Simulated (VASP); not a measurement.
```xyz
2
Lattice="3.2809 0.0000 0.0000 0.0000 3.2809 0.0000 0.0000 0.0000 3.2809" Properties=species:S:1:pos:R:3 pbc="T T T"
La     0.0000     0.0000     0.0000
C      1.6405     1.6405     1.6405
```

Level of theory: PBE GGA, VASP's PBE PAW potentials (set 64) (plane waves; VASP). Numerical set-up: 520 eV cut-off, 12×12×12 Γ-centred mesh, tetrahedra with Blöchl corrections, potentials La C.

Q: Tabulate the total density of states of the 11 lowest bands, the only ones computed (states/eV per cell), against energy (eV; zero at the valence-band maximum or, without a gap, the Fermi level).

A: 
```
E (eV) | DOS (states/eV)
    -9.95 |  0.00
    -9.76 |  0.00
    -9.47 |  0.02
    -9.28 |  0.07
    -9.00 | # 0.27
    -8.81 | ## 0.68
    -8.62 | ### 1.16
    -8.33 | ########### 3.90
    -8.14 | ##### 1.98
    -7.85 | ## 0.55
    -7.66 | # 0.21
    -7.47 |  0.00
    -7.19 |  0.00
    -7.00 |  0.00
    -6.81 |  0.00
    -6.52 |  0.00
    -6.33 |  0.00
    -6.04 |  0.00
    -5.85 |  0.00
    -5.66 |  0.00
    -5.38 |  0.00
    -5.19 |  0.00
    -4.90 |  0.00
    -4.71 |  0.00
    -4.52 |  0.00
    -4.23 |  0.00
    -4.04 |  0.00
    -3.76 |  0.11
    -3.57 | # 0.21
    -3.38 | # 0.34
    -3.09 | # 0.47
    -2.90 | ## 0.69
    -2.71 | ## 0.84
    -2.42 | ### 1.20
    -2.23 | ##### 1.67
    -1.95 | ####### 2.50
    -1.76 | ##### 1.79
    -1.57 | #### 1.51
    -1.28 | #### 1.35
    -1.09 | #### 1.46
    -0.80 | ##### 1.76
    -0.61 | #### 1.54
    -0.42 | ###### 2.23
    -0.14 | ##### 1.69
     0.05 | ########### 3.92
     0.34 | ### 0.95
     0.53 | ## 0.79
     0.72 | ## 0.81
     1.01 | ## 0.74
     1.20 | ## 0.78
     1.39 | ## 0.88
     1.67 | #### 1.56
     1.86 | #### 1.34
     2.15 | ### 1.20
     2.34 | #### 1.39
     2.53 | ###### 2.23
     2.82 | ############################## 10.9
     3.01 | ########### 3.94
     3.29 |  0.00
     3.48 |  0.00
```
The fall to zero above 3 eV is where the 11 computed bands end, not a gap: higher bands are missing, and the density near the top of the range is incomplete.

Within 2 eV below the Fermi level the largest weight inside VASP's projection spheres is C p, then La d.

The structure was generated: LaC was put into the CsCl type type (Pm-3m), which need not be its known phase. It was relaxed first, which changed the volume by -29 %. The electron count is odd and the run is not spin-polarised, which forces a metal.
